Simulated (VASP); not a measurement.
# LiGeN (Cm) in VASP: a series of runs

One crystal, LiGeN, is run at these levels: PBE; tasks: single point, relaxation of cell and atoms.

Program: VASP 6.6.1. These are calculated values, not measurements. Logs are shortened: lines on timing, memory, paths and dates and some standing lists are left out, and cuts for length are marked.

## (1) The crystal as given

The structure is monoclinic, space group Cm (No. 8). Conventional cell: a = 5.216 Å, b = 3.012 Å, c = 4.730 Å, α = 90.00°, β = 90.18°, γ = 90.00°. Around Li (site symmetry m) lie 3 N at 2.15 Å. Around Ge (site symmetry m) lie 3 N at 2.01 Å. Around N (site symmetry m) lie 3 Ge at 2.01 Å and 3 Li at 2.15 Å.

The cell was built by a generator and needn't be a form met in nature.

## (2) Single point, PBE

INCAR

```
PREC = Normal ; ENCUT = 520
EDIFF = 1E-5 ; ISMEAR = 0
SIGMA = 0.05 ; LREAL = Auto
LASPH = T ; NELM = 80
ALGO = Fast ; ISIF = 2
LWAVE = F ; LCHARG = F
GGA = PE ; KPAR = 4
```

KPOINTS

```
regular mesh
0
Gamma
  4 4 4
```

POSCAR

```
LiGeN
1.0
    5.2161040000     -3.0121660000      0.0000000000
    5.2161040000      3.0121660000      0.0000000000
   -0.0145420000      0.0000000000      4.7298960000
Li Ge N
4 4 4
Direct
    0.4221660000      0.4221660000      0.0102980000
    0.4221660000      0.9221660000      0.0102980000
    0.9221660000      0.4221660000      0.0102980000
    0.9221660000      0.9221660000      0.0102980000
    0.0879450000      0.0879450000      0.5302760000
    0.0879450000      0.5879450000      0.5302760000
    0.5879450000      0.0879450000      0.5302760000
    0.5879450000      0.5879450000      0.5302760000
    0.2549015000      0.2549015000      0.7430170000
    0.2549015000      0.7549015000      0.7430170000
    0.7549015000      0.2549015000      0.7430170000
    0.7549015000      0.7549015000      0.7430170000
```

Potentials or basis: VASP PAW PBE potentials, release 64 (Li_sv, Ge_d, N).

Run with:

```
$ cat potpaw_PBE.64/Li_sv/POTCAR potpaw_PBE.64/Ge_d/POTCAR potpaw_PBE.64/N/POTCAR > POTCAR
$ mpirun -np 4 vasp_std > vasp.out
```

OUTCAR:

```text
PREC = Normal
   ENCUT = 520
   EDIFF = 1E-5
   ISMEAR = 0
   LREAL = Auto
   LASPH = T
   NELM = 80
   ISIF = 2
   GGA = PE

 ion  position               nearest neighbor table
   1  0.422  0.422  0.010-  10 2.15  11 2.15   9 2.15
   2  0.422  0.922  0.010-   9 2.15  12 2.15  10 2.15
   3  0.922  0.422  0.010-   9 2.15  12 2.15  11 2.15
   4  0.922  0.922  0.010-  10 2.15  11 2.15  12 2.15
   5  0.088  0.088  0.530-   9 2.01  10 2.01  11 2.01
   6  0.088  0.588  0.530-  10 2.01   9 2.01  12 2.01
   7  0.588  0.088  0.530-  11 2.01   9 2.01  12 2.01
   8  0.588  0.588  0.530-  12 2.01  11 2.01  10 2.01
   9  0.255  0.255  0.743-   5 2.01   6 2.01   7 2.01   3 2.15   2 2.15   1 2.15
  10  0.255  0.755  0.743-   6 2.01   5 2.01   8 2.01   4 2.15   1 2.15   2 2.15
  11  0.755  0.255  0.743-   7 2.01   5 2.01   8 2.01   4 2.15   1 2.15   3 2.15
  12  0.755  0.755  0.743-   8 2.01   7 2.01   6 2.01   3 2.15   2 2.15   4 2.15

  LATTYP: Found a base centered monoclinic cell.
 ALAT       =    10.4322080000
 B/A-ratio  =     0.5774742988
 C/A-ratio  =     0.4533957101
 COS(beta)  =    -0.0030744717

  Lattice vectors:

 A1 = (   5.2161040000,  -3.0121660000,   0.0000000000)
 A2 = (   5.2161040000,   3.0121660000,   0.0000000000)
 A3 = (  -0.0145420000,   0.0000000000,   4.7298960000)

Analysis of symmetry for initial positions (statically):
=====================================================================
 Subroutine PRICEL returns following result:

  LATTYP: Found a base centered monoclinic cell.
 ALAT       =     5.2161040000
 B/A-ratio  =     0.5774742988
 C/A-ratio  =     0.9067914203
 COS(beta)  =    -0.0030744717

  Lattice vectors:

 A1 = (   2.6080520000,  -1.5060830000,   0.0000000000)
 A2 = (   2.6080520000,   1.5060830000,   0.0000000000)
 A3 = (  -0.0145420000,   0.0000000000,   4.7298960000)

   4 primitive cells build up your supercell.

 Routine SETGRP: Setting up the symmetry group for a
 base centered monoclinic supercell.

 Subroutine GETGRP returns: Found  2 space group operations
 (whereof  2 operations were pure point group operations)
 out of a pool of  4 trial point group operations.

The static configuration has the point symmetry C_1h.

Analysis of symmetry for dynamics (positions and initial velocities):
=====================================================================
 Subroutine PRICEL returns following result:

  LATTYP: Found a base centered monoclinic cell.
 ALAT       =     5.2161040000
 B/A-ratio  =     0.5774742988
 C/A-ratio  =     0.9067914203
 COS(beta)  =    -0.0030744717

  Lattice vectors:

 A1 = (   2.6080520000,  -1.5060830000,   0.0000000000)
 A2 = (   2.6080520000,   1.5060830000,   0.0000000000)
 A3 = (  -0.0145420000,   0.0000000000,   4.7298960000)

   4 primitive cells build up your supercell.

 Routine SETGRP: Setting up the symmetry group for a
 base centered monoclinic supercell.

 Subroutine GETGRP returns: Found  2 space group operations
 (whereof  2 operations were pure point group operations)
 out of a pool of  4 trial point group operations.

The dynamic configuration has the point symmetry C_1h.

 Subroutine INISYM returns: Found  2 space group operations
 (whereof  2 operations are pure point group operations),
 and found     4 'primitive' translations

----------------------------------------------------------------------------------------

                                     Primitive cell

  volume of cell :      37.1575

  direct lattice vectors                    reciprocal lattice vectors
     2.608052000 -1.506083000  0.000000000     0.191713969 -0.331987015  0.000589422
     2.608052000  1.506083000  0.000000000     0.191713969  0.331987015  0.000589422
    -0.014542000  0.000000000  4.729896000     0.000000000  0.000000000  0.211421139

  length of vectors
     3.011680799  3.011680799  4.729918355     0.383366628  0.383366628  0.211421139

  position of ions in fractional coordinates (direct lattice)
     0.844332000  0.844332000  0.010298000
     0.175890000  0.175890000  0.530276000
     0.509803000  0.509803000  0.743017000

  ion indices of the primitive-cell ions
   primitive index   ion index
                 1           1
                 2           8
                 3           9

----------------------------------------------------------------------------------------

 KPOINTS: regular mesh

Automatic generation of k-mesh.
 Grid dimensions read from file:
 generate k-points for:    4    4    4

 Generating k-lattice:

  Cartesian coordinates                     Fractional coordinates (reciprocal lattice)
     0.023964246 -0.041498377  0.000073678     0.250000000  0.000000000  0.000000000
     0.023964246  0.041498377  0.000073678     0.000000000  0.250000000  0.000000000
     0.000000000  0.000000000  0.052855285     0.000000000  0.000000000  0.250000000

  Length of vectors
     0.047920829  0.047920829  0.052855285

  Shift w.r.t. Gamma in fractional coordinates (k-lattice)
     0.000000000  0.000000000  0.000000000

 Subroutine IBZKPT returns following result:
 ===========================================

 Found     24 irreducible k-points:

 Following reciprocal coordinates:
            Coordinates               Weight
  0.000000  0.000000  0.000000      1.000000
  0.250000 -0.000000  0.000000      4.000000
  0.500000 -0.000000  0.000000      2.000000
  0.250000  0.250000  0.000000      2.000000
  0.500000  0.250000  0.000000      4.000000
 -0.250000  0.250000  0.000000      2.000000
[... 16 lines left out ...]
 -0.250000  0.250000  0.500000      2.000000
  0.500000  0.500000  0.500000      1.000000
   k-points           NKPTS =     24   k-points in BZ     NKDIM =     24   number of bands    NBANDS=     52
   number of dos      NEDOS =    301   number of ions     NIONS =     12
   total plane-waves  NPLWV =  36288
   dimension x,y,z NGX =    36 NGY =   36 NGZ =   28
   dimension x,y,z NGXF=    72 NGYF=   72 NGZF=   56
   ions per type =               4   4   4
   NGX,Y,Z   is equivalent  to a cutoff of   9.94,  9.94,  9.84 a.u.
   NGXF,Y,Z  is equivalent  to a cutoff of  19.87, 19.87, 19.68 a.u.
 SYSTEM =  unknown system
   PREC   = normal    normal or accurate (medium, high low for compatibility)
   ISTART =      0    job   : 0-new  1-cont  2-samecut
   ICHARG =      2    charge: 1-file 2-atom 10-const
   ISPIN  =      1    spin polarized calculation?
   LNONCOLLINEAR =      F non collinear calculations
   LSORBIT =      F    spin-orbit coupling
   LASPH  =      T    aspherical Exc in radial PAW
   ENCUT  =  520.0 eV  38.22 Ry    6.18 a.u.  11.20 11.20  8.79*2*pi/ulx,y,z
   NELM   =     80;   NELMIN=  2; NELMDL= -5     # of ELM steps
   EDIFF  = 0.1E-04   stopping-criterion for ELM
   LREAL  =      T    real-space projection
   EDIFFG = 0.1E-03   stopping-criterion for IOM
   NSW    =      0    number of steps for IOM
   IBRION =     -1    ionic relax: 0-MD 1-quasi-New 2-CG
   NFREE  =      0    steps in history (QN), initial steepest desc. (CG)
   ISIF   =      2    stress and relaxation
   ISYM   =      2    0-nonsym 1-usesym 2-fastsym
   POTIM  = 0.5000    time-step for ionic-motion
   TEBEG  =    0.0;   TEEND  =   0.0 temperature during run
   PSTRESS=    0.0 pullay stress
   NELECT =      88.0000    total number of electrons
   NUPDOWN=      -1.0000    fix difference up-down
   EMIN   =  10.00;   EMAX   =-10.00  energy-range for DOS
   EFERMI =   0.00;   METHOD = LEGACY
   ISMEAR =     0;   SIGMA  =   0.05  broadening in eV -4-tet -1-fermi 0-gaus
   EFERMI_NEDOS =   21; number of points for ismear=-14 and -15
   IALGO  =     68    algorithm
   IMIX   =      4    mixing-type and parameters
     AMIX     =   0.40;   BMIX     =  1.00
     AMIX_MAG =   1.60;   BMIX_MAG =  1.00
  volume/ion in A,a.u.               =      12.39        83.58
  Fermi-wavevector in a.u.,A,eV,Ry     =   1.374675  2.597760 25.711369  1.889732
  Thomas-Fermi vector in A             =   2.500080
   LORBIT       =      0    0 simple, 1 ext, 2 COOP (PROOUT), +10 PAW based schemes
   GGA     = PE    functional components
   LHFCALC =     F    Hartree Fock is set to
   AEXX    =    0.0000 exact exchange contribution
   IVDW    =     0    specifies the selected vdW correction
   LEPSILON=     F    determine dielectric tensor
   LRPA    =     F    only Hartree local field effects (RPA)
 non-spin polarized calculation
 RMM-DIIS sequential band-by-band and
 Gauss-broadening in eV      SIGMA  =   0.05
  energy-cutoff  :      520.00
  volume of cell :      148.63
 maximum number of plane-waves:      4030
   NGX = 23   NGY = 23   NGZ = 17

 number of electron      88.0000092 magnetization

 Free energy of the ion-electron system (eV)
  ---------------------------------------------------
  ext. energy  EPLUGINS =         0.00000000
  ---------------------------------------------------
  free energy    TOTEN  =       -62.75591152 eV

  energy without entropy =      -62.75591152  energy(sigma->0) =      -62.75591152

 E-fermi :   4.7304     XC(G=0): -10.3756

 val. band max:        4.4989834063   @ k =   0.5000   0.2500   0.5000
 cond. band min:       5.7628270748   @ k =   0.0000   0.0000   0.0000
 fundamental gap:      1.2638436684
 Fermi energy:         4.7304122024

 k-point     1 :       0.0000    0.0000    0.0000
  band No.  band energies     occupation
      1     -40.5798      2.00000
      2     -40.5636      2.00000
      3     -40.5636      2.00000
      4     -40.5636      2.00000
      5     -19.4988      2.00000
      6     -19.4988      2.00000
[... 44 lines left out ...]
     51       9.8403      0.00000
     52      10.6768      0.00000

 k-point     2 :       0.2500   -0.0000    0.0000
  band No.  band energies     occupation
      1     -40.5775      2.00000
      2     -40.5660      2.00000
      3     -40.5636      2.00000
      4     -40.5636      2.00000
      5     -19.4884      2.00000
      6     -19.4845      2.00000
[... 44 lines left out ...]
     51       9.7418      0.00000
     52      11.1137      0.00000

 k-point     3 :       0.5000   -0.0000    0.0000
  band No.  band energies     occupation
      1     -40.5718      2.00000
      2     -40.5718      2.00000
      3     -40.5636      2.00000
      4     -40.5636      2.00000
      5     -19.4661      2.00000
      6     -19.4661      2.00000
[... 44 lines left out ...]
     51       9.9572      0.00000
     52      10.0306      0.00000
[... 1046 lines left out ...]
 k-point    23 :      -0.2500    0.2500    0.5000
  band No.  band energies     occupation
      1     -40.5734      2.00000
      2     -40.5676      2.00000
      3     -40.5676      2.00000
      4     -40.5619      2.00000
      5     -19.4703      2.00000
      6     -19.4703      2.00000
[... 44 lines left out ...]
     51      10.1705      0.00000
     52      11.2814      0.00000

 k-point    24 :       0.5000    0.5000    0.5000
  band No.  band energies     occupation
      1     -40.5717      2.00000
      2     -40.5717      2.00000
      3     -40.5636      2.00000
      4     -40.5636      2.00000
      5     -19.4662      2.00000
      6     -19.4662      2.00000
[... 44 lines left out ...]
     51      10.3102      0.00000
     52      10.6764      0.00000

------------------------ aborting loop because EDIFF is reached ----------------------------------------

  FORCE on cell =-STRESS in cart. coord.  units (eV):
  Direction    XX          YY          ZZ          XY          YZ          ZX
  --------------------------------------------------------------------------------------
  -------------------------------------------------------------------------------------
  Total       -0.0925944      0.0219669     -0.2337121      0.0000000      0.0000000      0.0466223
  in kB       -0.9981330      0.2367953     -2.5193303      0.0000000      0.0000000      0.5025714
  external PRESSURE =      -1.0935560 kB  Pullay stress =       0.0000000 kB

 VOLUME and BASIS-vectors are now :
 -----------------------------------------------------------------------------
  energy-cutoff  :      520.00
  volume of cell :      148.63
      direct lattice vectors                 reciprocal lattice vectors
     5.216104000 -3.012166000  0.000000000     0.095856984 -0.165993508  0.000294711
     5.216104000  3.012166000  0.000000000     0.095856984  0.165993508  0.000294711
    -0.014542000  0.000000000  4.729896000     0.000000000  0.000000000  0.211421139

 POSITION                                       TOTAL-FORCE (eV/Angst)
 -----------------------------------------------------------------------------------
      4.40397      0.00000      0.04871         0.014098      0.000000     -0.009080
      7.01203      1.50608      0.04871         0.014098      0.000000     -0.009080
      7.01203     -1.50608      0.04871         0.014098      0.000000     -0.009080
      9.62008      0.00000      0.04871         0.014098      0.000000     -0.009080
      0.90975      0.00000      2.50815        -0.007552      0.000000     -0.000366
      3.51780      1.50608      2.50815        -0.007552      0.000000     -0.000366
      3.51780     -1.50608      2.50815        -0.007552      0.000000     -0.000366
      6.12585      0.00000      2.50815        -0.007552      0.000000     -0.000366
      2.64838      0.00000      3.51439        -0.006546      0.000000      0.009446
      5.25643      1.50608      3.51439        -0.006546      0.000000      0.009446
      5.25643     -1.50608      3.51439        -0.006546      0.000000      0.009446
      7.86448      0.00000      3.51439        -0.006546      0.000000      0.009446
 -----------------------------------------------------------------------------------
    total drift:                                0.098927     -0.000000     -0.055382

  FREE ENERGIE OF THE ION-ELECTRON SYSTEM (eV)
  ---------------------------------------------------
  free  energy   TOTEN  =       -62.7559115196 eV

  energy  without entropy=      -62.7559115196  energy(sigma->0) =      -62.75591152
```

It took 76 s on 4 MPI ranks of Intel Xeon 6975P-C (Granite Rapids), shared host; peak memory 0.26 GiB.

Results:

```
Free energy            : -62.7559 eV
Largest force          : 0.017 eV/Å
Band gap on the k mesh : 1.26 eV
```

Forces on the atoms (eV/Å):
```
Li   0.014  0.000 -0.009
Li   0.014  0.000 -0.009
Li   0.014  0.000 -0.009
Li   0.014  0.000 -0.009
Ge  -0.008  0.000  0.000
Ge  -0.008  0.000  0.000
Ge  -0.008  0.000  0.000
Ge  -0.008  0.000  0.000
N   -0.007  0.000  0.009
N   -0.007  0.000  0.009
N   -0.007  0.000  0.009
N   -0.007  0.000  0.009
```

Levels at points of the mesh, in eV from the valence-band top:
```csv
k point,band 41,band 42,band 43,band 44,band 45,band 46,band 47,band 48
"(0.00, 0.00, 0.00)",-1.02,-0.85,-0.85,-0.85,1.26,1.26,1.28,3.64
"(0.50, 0.00, 0.00)",-1.65,-1.65,-0.65,-0.65,3.09,3.09,4.26,4.26
"(0.50, 0.50, 0.00)",-1.65,-1.65,-0.65,-0.65,3.09,3.09,4.26,4.26
"(0.00, 0.00, 0.50)",-1.22,-1.01,-1.00,-0.24,2.36,2.38,2.38,2.62
"(0.50, 0.00, 0.50)",-0.63,-0.63,-0.01,-0.01,3.02,3.02,3.91,3.91
"(0.50, 0.50, 0.50)",-0.64,-0.64,-0.01,-0.01,3.02,3.02,3.90,3.90
```

Caveat: the cutoff is under 1.25 times the usual one of these potentials, so pressure, stress and relaxed cells hold a basis-set (Pulay) error. Expect the measured gap to be larger: semilocal functionals such as PBE lack the derivative discontinuity.

## (3) Relaxation of cell and atoms, PBE

This run uses another cell than the first one, of 12.74 Å³/atom, 1.028 times its volume.

INCAR

```
SYSTEM = LiGeN
PREC     = Normal         ! precision mode
ENCUT    = 520            ! plane-wave cutoff, eV
EDIFF    = 1E-5           ! SCF threshold, eV
ISMEAR   = 0              ! smearing method
SIGMA    = 0.05           ! smearing width, eV
LREAL    = Auto         
LASPH    = .TRUE.         ! aspherical terms in the spheres
NELM     = 80             ! most SCF steps
ALGO     = Fast           ! electronic algorithm
ISIF     = 3              ! what is computed and relaxed
LWAVE    = .FALSE.        ! write WAVECAR
LCHARG   = .FALSE.        ! write CHGCAR
GGA      = PE             ! functional
IBRION   = 2              ! ionic algorithm
NSW      = 110            ! ionic steps
EDIFFG   = -0.03          ! ionic threshold
ISYM     = 0            
KPAR     = 4
```

KPOINTS

```
Automatic mesh
0
G
  4 4 4
  0 0 0
```

POSCAR

```
LiGeN
1.0
    5.2558141300     -2.9786739300      0.0767503700
    5.3458682200      3.1346186900     -0.0331735800
    0.0049792000     -0.0865221900      4.7187192900
Li Ge N
4 4 4
Direct
    0.4237140000      0.4089726900      0.9973505200
    0.4126046400      0.9347601800      0.0051743100
    0.9270192300      0.4364056700      0.0065906100
    0.9119941800      0.9305355700      0.0053374900
    0.0808837100      0.1038321900      0.5320733600
    0.0888654500      0.5813850700      0.5332300200
    0.5903777500      0.0770838400      0.5318543900
    0.5912894000      0.5773059200      0.5200901200
    0.2661904700      0.2526150600      0.7301440600
    0.2545274100      0.7599835700      0.7461654200
    0.7399186800      0.2566343700      0.7477164200
    0.7430959200      0.7683437000      0.7463908700
```

Potentials or basis: VASP PAW PBE potentials, release 64 (Li_sv, Ge_d, N).

Run with:

```
$ cat potpaw_PBE.64/Li_sv/POTCAR potpaw_PBE.64/Ge_d/POTCAR potpaw_PBE.64/N/POTCAR > POTCAR
$ mpirun -np 4 vasp_std > vasp.out
```

It took 8.7 min on 4 MPI ranks of Intel Xeon 6975P-C (Granite Rapids), shared host; peak memory 0.31 GiB.

These settings aren't checked as converged: the numbers below hold their error.

What came out:

```
Free energy                            : -62.7582 eV
Relaxed volume                         : 12.38 Å³/atom
Relaxed cell                           : a = 6.026 Å, b = 6.028 Å, c = 4.724 Å, α = 90.43°, β = 89.93°, γ = 60.00°
Space group after relaxing (to 0.05 Å) : Cm (No. 8)
Energy gained by relaxing              : 33.9 meV/atom
Ionic steps                            : 18
Largest force after relaxing           : 0.028 eV/Å
Band gap on the k mesh                 : 1.22 eV
```

Caveat: the cutoff is under 1.25 times the usual one of these potentials, so pressure, stress and relaxed cells hold a basis-set (Pulay) error.
